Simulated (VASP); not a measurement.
# SiH₂BrCl: screened Coulomb integrals of an active space by constrained RPA

SiH₂BrCl, molecule in box, 5 atoms in the cell. PBE, constrained RPA for the effective Coulomb interaction; PAW potentials Cl_GW, Si_GW, Br_GW, H_GW (PBE set).

Room added around the molecule (Å): 8; Target states: HOMO-1 to LUMO+1; Empty bands asked for: 364; Cutoff of the response function (eV): 80.

## Input

INCAR.step1:
```
ALGO = Normal
EDIFF = 1E-7
ENCUT = 420
GGA = PE
ISMEAR = -1
LASPH = T
LCHARG = F
LWAVE = T
NELM = 150
PREC = Accurate
SIGMA = 0.02
```

INCAR.step2, as INCAR.step1 but for:
```
- NELM = 150
+ LOPTICS = T
+ NBANDS = 374
+ NELM = 40
+ NELMIN = 12
```

INCAR.step3:
```
SYSTEM = SiH2BrCl
ALGO = CRPA
ENCUT = 420
ENCUTGW = 80
GGA = PE
ISMEAR = -1
LASPH = .TRUE.
LCHARG = .FALSE.
LOCALIZED_BASIS = BLOCH
LWAVE = .FALSE.
NBANDS = 376
NCRPA_BANDS = 9 10 11 12
NTARGET_STATES = 9 10 11 12
PREC = Accurate
PRECFOCK = Fast
SIGMA = 0.02
```

KPOINTS:
```
k-points
0
Gamma
  1 1 1
```

POSCAR:
```
SiH2BrCl
1.0
   10.4000000000      0.0000000000      0.0000000000
    0.0000000000     10.6400000000      0.0000000000
    0.0000000000      0.0000000000     10.9500000000
Cl Si Br H
1 1 1 2
Direct
    0.3927932600      0.4495488800      0.6348447500
    0.4944182600      0.4926973700      0.4810091300
    0.3845817300      0.6240319500      0.3651552500
    0.5162548000      0.3759680500      0.4112283100
    0.6154182700      0.5545958600      0.5176210000
```

Commands (each step's output is kept before the next begins):
```
cat potpaw_PBE.64/Cl_GW/POTCAR potpaw_PBE.64/Si_GW/POTCAR potpaw_PBE.64/Br_GW/POTCAR potpaw_PBE.64/H_GW/POTCAR > POTCAR
cp INCAR.step1 INCAR
mpirun -np 4 vasp_std > vasp.out
cp INCAR.step2 INCAR
mpirun -np 4 vasp_std > vasp.out
cp INCAR.step3 INCAR
mpirun -np 4 vasp_std > vasp.out
```

## Result

- Screened Coulomb integral, mean over all pairs of target states (eV): 5.95
- Bare Coulomb integral, mean over all pairs (eV): 7.21
- Screened exchange between different states, mean (eV): 0.20
- Bare exchange between different states, mean (eV): 0.29

Target levels:

| Band | Energy (eV) | Occupation |
|---|---|---|
| 9 | -7.06 | 1.00 |
| 10 | -6.90 | 1.00 |
| 11 | -0.95 | 0.00 |
| 12 | -0.57 | 0.00 |

Screened density-density integrals (eV):

| Band | 9 | 10 | 11 | 12 |
|---|---|---|---|---|
| 9 | 7.96 | 6.85 | 5.74 | 5.25 |
| 10 | 6.85 | 7.45 | 5.71 | 5.28 |
| 11 | 5.74 | 5.71 | 5.77 | 5.27 |
| 12 | 5.25 | 5.28 | 5.27 | 5.75 |

Screened exchange integrals (eV):

| Band | 9 | 10 | 11 | 12 |
|---|---|---|---|---|
| 9 | 7.96 | 0.37 | 0.22 | 0.19 |
| 10 | 0.37 | 7.45 | 0.15 | 0.08 |
| 11 | 0.22 | 0.15 | 5.77 | 0.20 |
| 12 | 0.19 | 0.08 | 0.20 | 5.75 |

Bare density-density integrals (eV):

| Band | 9 | 10 | 11 | 12 |
|---|---|---|---|---|
| 9 | 10.61 | 8.99 | 6.83 | 5.87 |
| 10 | 8.99 | 9.63 | 6.77 | 5.96 |
| 11 | 6.83 | 6.77 | 6.97 | 6.21 |
| 12 | 5.87 | 5.96 | 6.21 | 6.91 |

VASP 6.6.1 took 111 s on 4 cores (Intel Xeon Platinum 8488C (Sapphire Rapids)), a shared host.
